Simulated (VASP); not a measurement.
# MoSeS in VASP: further runs

The runs below take MoSeS through relaxation of cell and atoms, with PBEsol, PBE.

All numbers are computed with VASP 6.6.1; they aren't measurements. Logs are shortened: lines on timing, memory, paths and dates and some standing lists are left out, and cuts for length are marked.

### 1 The slab as given

The cell holds a slab with vacuum, 3 atoms: a = 3.204 Å, b = 3.204 Å, c = 21.229 Å, α = 90.00°, β = 90.00°, γ = 120.00°.

The cell was built by a generator and needn't be a form met in nature.

### 2 Relaxation of cell and atoms, PBEsol, collinear spin, ferromagnetic start

INCAR

```
  PREC = Accurate
  ENCUT = 600
  EDIFF = 1E-7
  ISMEAR = 0
  SIGMA = 0.03
  LREAL = False
  LASPH = True
  NELM = 150
  ALGO = Normal
  ISIF = 3
  LWAVE = False
  LCHARG = False
  ISPIN = 2
  MAGMOM = 1 0 0
  LORBIT = 11
  LMAXMIX = 4
  GGA = PS
  IBRION = 2
  NSW = 90
  EDIFFG = -0.005
  AMIX = 0.2
  BMIX = 1E-4
  AMIX_MAG = 0.8
  BMIX_MAG = 1E-4
  LATTICE_CONSTRAINTS = .TRUE. .TRUE. .FALSE.
```

KPOINTS

```
regular mesh
0
Gamma
  12 12 1
```

POSCAR

```
MoSeS                                   
1.0
    3.2043427324      0.0000000000      0.0000000000
   -1.6021713662      2.7750422086      0.0000000000
    0.0000000000      0.0000000000     21.2290008000
  Mo              S               Se            
     1     1     1
Direct
     0.0000000000000000    0.0000000000000000    0.5027589689401537
     0.3333333300000021    0.6666666699999979    0.5745442646995329
     0.3333333300000021    0.6666666699999979    0.4226967663603134
```

Potentials or basis: VASP PAW PBE potentials, release 64 (Mo_sv, S, Se).

Launch:

```sh
$ cat potpaw_PBE.64/Mo_sv/POTCAR potpaw_PBE.64/S/POTCAR potpaw_PBE.64/Se/POTCAR > POTCAR
$ mpirun -np 1 vasp_std > vasp.out
```

OUTCAR:

```text
PREC = Accurate
   ENCUT = 600
   EDIFF = 1E-7
   ISMEAR = 0
   LREAL = False
   LASPH = True
   NELM = 150
   ISIF = 3
   ISPIN = 2
   LORBIT = 11
   GGA = PS
   IBRION = 2
   NSW = 90
   EDIFFG = -0.005
   AMIX = 0.2
   AMIX_MAG = 0.8

 ion  position               nearest neighbor table
   1  0.000  0.000  0.503-   2 2.40   2 2.40   2 2.40   3 2.51   3 2.51   3 2.51
   2  0.333  0.667  0.575-   1 2.40   1 2.40   1 2.40
   3  0.333  0.667  0.423-   1 2.51   1 2.51   1 2.51

  LATTYP: Found a hexagonal cell.
 ALAT       =     3.2043427324
 C/A-ratio  =     6.6250718393

  Lattice vectors:

 A1 = (   3.2043427324,   0.0000000000,   0.0000000000)
 A2 = (  -1.6021713662,   2.7750422086,   0.0000000000)
 A3 = (   0.0000000000,   0.0000000000,  21.2290008000)

Analysis of symmetry for initial positions (statically):
=====================================================================
 Subroutine PRICEL returns:
 Original cell was already a primitive cell.

 Routine SETGRP: Setting up the symmetry group for a
 hexagonal supercell.

 Subroutine GETGRP returns: Found  6 space group operations
 (whereof  6 operations were pure point group operations)
 out of a pool of 24 trial point group operations.

The static configuration has the point symmetry C_3v.

Analysis of symmetry for dynamics (positions and initial velocities):
=====================================================================
 Subroutine PRICEL returns:
 Original cell was already a primitive cell.

 Routine SETGRP: Setting up the symmetry group for a
 hexagonal supercell.

 Subroutine GETGRP returns: Found  6 space group operations
 (whereof  6 operations were pure point group operations)
 out of a pool of 24 trial point group operations.

The dynamic configuration has the point symmetry C_3v.

Analysis of structural, dynamic, and magnetic symmetry:
=====================================================================
 Subroutine PRICEL returns:
 Original cell was already a primitive cell.

 Routine SETGRP: Setting up the symmetry group for a
 hexagonal supercell.

 Subroutine GETGRP returns: Found  6 space group operations
 (whereof  6 operations were pure point group operations)
 out of a pool of 24 trial point group operations.

The overall configuration has the point symmetry C_3v.

 Subroutine INISYM returns: Found  6 space group operations
 (whereof  6 operations are pure point group operations),
 and found     1 'primitive' translations

----------------------------------------------------------------------------------------

                                     Primitive cell

  volume of cell :     188.7722

  direct lattice vectors                    reciprocal lattice vectors
     3.204342732  0.000000000  0.000000000     0.312076480  0.180177440  0.000000000
    -1.602171366  2.775042209  0.000000000     0.000000000  0.360354879  0.000000000
     0.000000000  0.000000000 21.229000800     0.000000000  0.000000000  0.047105373

  length of vectors
     3.204342732  3.204342732 21.229000800     0.360354879  0.360354879  0.047105373

  position of ions in fractional coordinates (direct lattice)
     0.000000000  0.000000000  0.502758969
     0.333333330  0.666666670  0.574544265
     0.333333330  0.666666670  0.422696766

  ion indices of the primitive-cell ions
   primitive index   ion index
                 1           1
                 2           2
                 3           3

----------------------------------------------------------------------------------------

 KPOINTS: regular mesh

Automatic generation of k-mesh.
 Grid dimensions read from file:
 generate k-points for:   12   12    1

 Generating k-lattice:

  Cartesian coordinates                     Fractional coordinates (reciprocal lattice)
     0.026006373  0.015014787  0.000000000     0.083333333  0.000000000  0.000000000
     0.000000000  0.030029573  0.000000000     0.000000000  0.083333333  0.000000000
     0.000000000  0.000000000  0.047105373     0.000000000  0.000000000  1.000000000

  Length of vectors
     0.030029573  0.030029573  0.047105373

  Shift w.r.t. Gamma in fractional coordinates (k-lattice)
     0.000000000  0.000000000  0.000000000

 Subroutine IBZKPT returns following result:
 ===========================================

 Found     19 irreducible k-points:

 Following reciprocal coordinates:
            Coordinates               Weight
  0.000000  0.000000  0.000000      1.000000
  0.083333  0.000000  0.000000      6.000000
  0.166667  0.000000  0.000000      6.000000
  0.250000  0.000000  0.000000      6.000000
  0.333333  0.000000  0.000000      6.000000
  0.416667  0.000000  0.000000      6.000000
[... 11 lines left out ...]
  0.333333  0.250000  0.000000     12.000000
  0.333333  0.333333  0.000000      2.000000
   k-points           NKPTS =     19   k-points in BZ     NKDIM =     19   number of bands    NBANDS=     18
   number of dos      NEDOS =    301   number of ions     NIONS =      3
   total plane-waves  NPLWV = 141120
   dimension x,y,z NGX =    28 NGY =   28 NGZ =  180
   dimension x,y,z NGXF=    56 NGYF=   56 NGZF=  360
   ions per type =               1   1   1
   NGX,Y,Z   is equivalent  to a cutoff of  14.53, 14.53, 14.10 a.u.
   NGXF,Y,Z  is equivalent  to a cutoff of  29.05, 29.05, 28.19 a.u.
 SYSTEM =  unknown system
   PREC   = accura    normal or accurate (medium, high low for compatibility)
   ISTART =      0    job   : 0-new  1-cont  2-samecut
   ICHARG =      2    charge: 1-file 2-atom 10-const
   ISPIN  =      2    spin polarized calculation?
   LNONCOLLINEAR =      F non collinear calculations
   LSORBIT =      F    spin-orbit coupling
   LASPH  =      T    aspherical Exc in radial PAW
   ENCUT  =  600.0 eV  44.10 Ry    6.64 a.u.   6.40  6.40 42.40*2*pi/ulx,y,z
   NELM   =    150;   NELMIN=  2; NELMDL= -5     # of ELM steps
   EDIFF  = 0.1E-06   stopping-criterion for ELM
   LREAL  =      F    real-space projection
   EDIFFG = -.5E-02   stopping-criterion for IOM
   NSW    =     90    number of steps for IOM
   IBRION =      2    ionic relax: 0-MD 1-quasi-New 2-CG
   NFREE  =      1    steps in history (QN), initial steepest desc. (CG)
   ISIF   =      3    stress and relaxation
   ISYM   =      2    0-nonsym 1-usesym 2-fastsym
   POTIM  = 0.5000    time-step for ionic-motion
   TEBEG  =    0.0;   TEEND  =   0.0 temperature during run
   PSTRESS=    0.0 pullay stress
   NELECT =      26.0000    total number of electrons
   NUPDOWN=      -1.0000    fix difference up-down
   EMIN   =  10.00;   EMAX   =-10.00  energy-range for DOS
   EFERMI =   0.00;   METHOD = LEGACY
   ISMEAR =     0;   SIGMA  =   0.03  broadening in eV -4-tet -1-fermi 0-gaus
   EFERMI_NEDOS =   21; number of points for ismear=-14 and -15
   IALGO  =     38    algorithm
   IMIX   =      4    mixing-type and parameters
     AMIX     =   0.20;   BMIX     =  0.00
     AMIX_MAG =   0.80;   BMIX_MAG =  0.00
  volume/ion in A,a.u.               =      62.92       424.63
  Fermi-wavevector in a.u.,A,eV,Ry     =   0.845447  1.597664  9.725189  0.714781
  Thomas-Fermi vector in A             =   1.960637
   LORBIT       =     11    0 simple, 1 ext, 2 COOP (PROOUT), +10 PAW based schemes
   GGA     = PS    functional components
   LHFCALC =     F    Hartree Fock is set to
   AEXX    =    0.0000 exact exchange contribution
   IVDW    =     0    specifies the selected vdW correction
   LEPSILON=     F    determine dielectric tensor
   LRPA    =     F    only Hartree local field effects (RPA)
 conjugate gradient relaxation of ions
 spin polarized calculation
 Gauss-broadening in eV      SIGMA  =   0.03
  energy-cutoff  :      600.00
  volume of cell :      188.77
 maximum number of plane-waves:      6349
 NGX is ok and might be reduce to    28
   NGX = 13   NGY = 13   NGZ = 85

--------------------------------------- Ionic step        1  -------------------------------------------

 number of electron      25.9999999 magnetization       0.0005773

 number of electron      25.9999999 magnetization      -0.0000023

 Free energy of the ion-electron system (eV)
  ---------------------------------------------------
  ext. energy  EPLUGINS =         0.00000000
  ---------------------------------------------------
  free energy    TOTEN  =       -22.48376369 eV

  energy without entropy =      -22.48376369  energy(sigma->0) =      -22.48376369

------------------------ aborting loop because EDIFF is reached ----------------------------------------

  FORCE on cell =-STRESS in cart. coord.  units (eV):
  Direction    XX          YY          ZZ          XY          YZ          ZX
  --------------------------------------------------------------------------------------
  -------------------------------------------------------------------------------------
  Total       -0.0095776     -0.0095776     -0.0093720      0.0000000      0.0000000      0.0000000
  in kB       -0.0812882     -0.0812882     -0.0795435      0.0000000      0.0000000      0.0000000
  external PRESSURE =      -0.0807067 kB  Pullay stress =       0.0000000 kB
[... 63 lines left out ...]
--------------------------------------- Ionic step        3  -------------------------------------------

 number of electron      25.9999999 magnetization       0.0000000

 number of electron      25.9999999 magnetization      -0.0000000

 Free energy of the ion-electron system (eV)
  ---------------------------------------------------
  ext. energy  EPLUGINS =         0.00000000
  ---------------------------------------------------
  free energy    TOTEN  =       -22.48376611 eV

  energy without entropy =      -22.48376611  energy(sigma->0) =      -22.48376611

 E-fermi :  -1.7860     XC(G=0):  -3.7162

 val. band max:       -2.0534042993   @ k =   0.3333   0.3333   0.0000
 cond. band min:      -0.3513387593   @ k =   0.3333   0.3333   0.0000
 fundamental gap:      1.7020655400
 Fermi energy:        -1.7860448881

 spin component 1

 k-point     1 :       0.0000    0.0000    0.0000
  band No.  band energies     occupation
      1     -62.7162      1.00000
      2     -36.9312      1.00000
      3     -36.6903      1.00000
      4     -36.6903      1.00000
      5     -16.4133      1.00000
      6     -15.0506      1.00000
[... 10 lines left out ...]
     17       1.2688      0.00000
     18       2.9119      0.00000
[... 360 lines left out ...]
      1     -62.6767      1.00000
      2     -36.9568      1.00000
      3     -36.9153      1.00000
      4     -36.8483      1.00000
      5     -14.1655      1.00000
      6     -13.9285      1.00000
[... 10 lines left out ...]
     17       2.8236      0.00000
     18       4.9752      0.00000
 Fermi energy:        -1.7860448881

 spin component 2

 k-point     1 :       0.0000    0.0000    0.0000
  band No.  band energies     occupation
      1     -62.7162      1.00000
      2     -36.9312      1.00000
      3     -36.6903      1.00000
      4     -36.6903      1.00000
      5     -16.4133      1.00000
      6     -15.0506      1.00000
[... 10 lines left out ...]
     17       1.2688      0.00000
     18       2.9119      0.00000
[... 406 lines left out ...]
  FREE ENERGIE OF THE ION-ELECTRON SYSTEM (eV)
  ---------------------------------------------------
  free  energy   TOTEN  =       -22.4837661089 eV

  energy  without entropy=      -22.4837661089  energy(sigma->0) =      -22.48376611

 reached required accuracy - stopping structural energy minimisation

 total charge

# of ion       s       p       d       tot
------------------------------------------
    1        2.289   6.211   3.983  12.483
    2        1.354   2.326   0.000   3.680
    3        1.481   2.334   0.067   3.883
--------------------------------------------------
tot          5.124  10.872   4.050  20.046

 magnetization (x)

# of ion       s       p       d       tot
------------------------------------------
    1       -0.000   0.000   0.000   0.000
    2        0.000  -0.000   0.000  -0.000
    3        0.000  -0.000  -0.000  -0.000
--------------------------------------------------
tot          0.000  -0.000   0.000   0.000
```

Wall time 3.9 min (1 thread of Intel Xeon 6975P-C (Granite Rapids), shared host); peak memory 0.55 GiB.

What came out:

- Free energy: -22.4838 eV
- Relaxed volume: 62.91 Å³/atom
- Relaxed cell: a = 3.204 Å, b = 3.204 Å, c = 21.229 Å, α = 90.00°, β = 90.00°, γ = 120.00°
- Space group after relaxing (to 0.05 Å): P3m1 (No. 156)
- Energy gained by relaxing: 0.0 meV/atom
- Ionic steps: 3
- Largest force after relaxing: 0.004 eV/Å
- Band gap on the k mesh: 1.70 eV, direct
- Net moment: 0.00 μB per cell
- Valence electrons inside the program's atomic spheres: Mo 12.48; S 3.68; Se 3.88

Forces on the atoms (eV/Å):
```
Mo   0.000  0.000 -0.002
S    0.000  0.000  0.004
Se   0.000  0.000 -0.003
```

Final structure:
```
Mo S Se
1.0
     3.20404    0.00000    0.00000
    -1.60202    2.77478    0.00000
     0.00000    0.00000   21.22900
Mo S Se
1 1 1
Direct
  0.00000 0.00000 0.50277
  0.33333 0.66667 0.57454
  0.33333 0.66667 0.42269
```

Caveat: the PAW data sets were made with another functional, which shifts forces and pressure a little. PBEsol gaps usually lie below the measured ones, often by a third to a half.

### 3 Relaxation of cell and atoms, PBE, collinear spin, ferromagnetic start

This run uses another cell than the first one, of 72.50 Å³/atom, 1.152 times its volume.

INCAR

```
SYSTEM = MoSeS
PREC = Accurate
ENCUT = 600
EDIFF = 1E-6
ISMEAR = 0
SIGMA = 0.03
LREAL = .False.
LASPH = .True.
NELM = 150
ALGO = Normal
ISIF = 3
LWAVE = .False.
LCHARG = .False.
ISPIN = 2
MAGMOM = 1 0 0
LORBIT = 11
LMAXMIX = 4
GGA = PE
IBRION = 2
NSW = 90
EDIFFG = -0.01
AMIX = 0.2
BMIX = 1E-4
AMIX_MAG = 0.8
BMIX_MAG = 1E-4
LATTICE_CONSTRAINTS = .TRUE. .TRUE. .FALSE.
```

KPOINTS

```
Automatic mesh
0
Gamma
  12 12 1
  0 0 0
```

POSCAR

```
MoSeS
1.0
    3.4394182400      0.0000000000      0.0000000000
   -1.7197091200      2.9786235700      0.0000000000
    0.0000000000      0.0000000000     21.2290008000
Mo S Se
1 1 1
Direct
    0.0000000000      0.0000000000      0.5000000000
    0.3333333300      0.6666666700      0.5760516400
    0.3333333300      0.6666666700      0.4239483600
```

Potentials or basis: VASP PAW PBE potentials, release 64 (Mo_sv, S, Se).

Launch:

```sh
$ cat potpaw_PBE.64/Mo_sv/POTCAR potpaw_PBE.64/S/POTCAR potpaw_PBE.64/Se/POTCAR > POTCAR
$ mpirun -np 1 vasp_std > vasp.out
```

OUTCAR:

```text
SYSTEM = MoSeS
   PREC = Accurate
   ENCUT = 600
   EDIFF = 1E-6
   ISMEAR = 0
   LREAL = .False.
   LASPH = .True.
   NELM = 150
   ISIF = 3
   ISPIN = 2
   LORBIT = 11
   GGA = PE
   IBRION = 2
   NSW = 90
   EDIFFG = -0.01
   AMIX = 0.2
   AMIX_MAG = 0.8

 ion  position               nearest neighbor table
   1  0.000  0.000  0.500-   2 2.56   3 2.56   2 2.56   3 2.56   2 2.56   3 2.56
   2  0.333  0.667  0.576-   1 2.56   1 2.56   1 2.56
   3  0.333  0.667  0.424-   1 2.56   1 2.56   1 2.56

  LATTYP: Found a hexagonal cell.
 ALAT       =     3.4394182400
 C/A-ratio  =     6.1722649933

  Lattice vectors:

 A1 = (   3.4394182400,   0.0000000000,   0.0000000000)
 A2 = (  -1.7197091200,   2.9786235700,   0.0000000000)
 A3 = (   0.0000000000,   0.0000000000,  21.2290008000)

Analysis of symmetry for initial positions (statically):
[... 480 lines left out ...]

 k-point     1 :       0.0000    0.0000    0.0000
  band No.  band energies     occupation
      1     -62.9357      1.00000
      2     -37.0781      1.00000
      3     -36.8967      1.00000
      4     -36.8967      1.00000
      5     -16.2725      1.00000
      6     -14.9876      1.00000
[... 375 lines left out ...]
      4     -37.0101      1.00000
      5     -14.2087      1.00000
      6     -13.9810      1.00000
[... 10 lines left out ...]
     17       2.4888      0.00000
     18       4.8087      0.00000
 Fermi energy:        -1.9740115628

 spin component 2

 k-point     1 :       0.0000    0.0000    0.0000
  band No.  band energies     occupation
      1     -62.9357      1.00000
      2     -37.0781      1.00000
      3     -36.8967      1.00000
      4     -36.8967      1.00000
      5     -16.2725      1.00000
      6     -14.9876      1.00000
[... 418 lines left out ...]
  FREE ENERGIE OF THE ION-ELECTRON SYSTEM (eV)
  ---------------------------------------------------
  free  energy   TOTEN  =       -20.8964158933 eV

  energy  without entropy=      -20.8964158933  energy(sigma->0) =      -20.89641589

 reached required accuracy - stopping structural energy minimisation

 total charge

# of ion       s       p       d       tot
------------------------------------------
    1        2.278   6.196   3.922  12.396
    2        1.360   2.333   0.000   3.693
    3        1.480   2.327   0.062   3.869
--------------------------------------------------
tot          5.118  10.856   3.984  19.958

 magnetization (x)

# of ion       s       p       d       tot
------------------------------------------
    1       -0.000   0.000  -0.000  -0.000
    2        0.000   0.000   0.000   0.000
    3        0.000   0.000   0.000   0.000
--------------------------------------------------
tot          0.000   0.000  -0.000   0.000
```

It took 22 min on 1 thread of AMD EPYC 7R13 (Zen 3), shared host; peak memory 0.56 GiB.

What came out:

- Free energy: -20.8964 eV
- Relaxed volume: 64.82 Å³/atom
- Relaxed cell: a = 3.252 Å, b = 3.252 Å, c = 21.229 Å, α = 90.00°, β = 90.00°, γ = 120.00°
- Space group after relaxing (to 0.05 Å): P3m1 (No. 156)
- Energy gained by relaxing: 129.2 meV/atom
- Ionic steps: 8
- Largest force after relaxing: 0.008 eV/Å
- Band gap on the k mesh: 1.56 eV, indirect (least direct gap 1.57 eV)
- Net moment: 0.00 μB per cell
- Valence electrons inside the program's atomic spheres: Mo 12.40; S 3.69; Se 3.87

Forces in eV/Å, atoms in the order of the input:
```
Mo   0.000  0.000  0.003
S    0.000  0.000 -0.008
Se   0.000  0.000  0.005
```

Step by step:
| step | energy change (eV) | largest force (eV/Å) | pressure (GPa) | volume (Å³) |
| --- | --- | --- | --- | --- |
| 1 | 0.0000 | 1.9134 | -3.07 | 217.49 |
| 2 | -0.1872 | 2.2711 | 3.63 | 184.10 |
| 3 | -0.3785 | 0.3828 | 0.22 | 196.67 |
| 4 | -0.3784 | 0.3883 | 0.29 | 196.26 |
| 5 | -0.3858 | 0.2011 | 0.07 | 195.40 |
| 6 | -0.3867 | 0.2141 | -0.03 | 194.99 |
| 7 | -0.3872 | 0.1634 | -0.02 | 194.09 |
| 8 | -0.3877 | 0.0078 | -0.02 | 194.47 |

Final structure:
```
CELL_PARAMETERS angstrom
3.25236 0.00000 0.00000
-1.62618 2.81662 0.00000
0.00000 0.00000 21.22900
ATOMIC_POSITIONS crystal
Mo 0.00000 0.00000 0.50281
S 0.33333 0.66667 0.57475
Se 0.33333 0.66667 0.42244
```
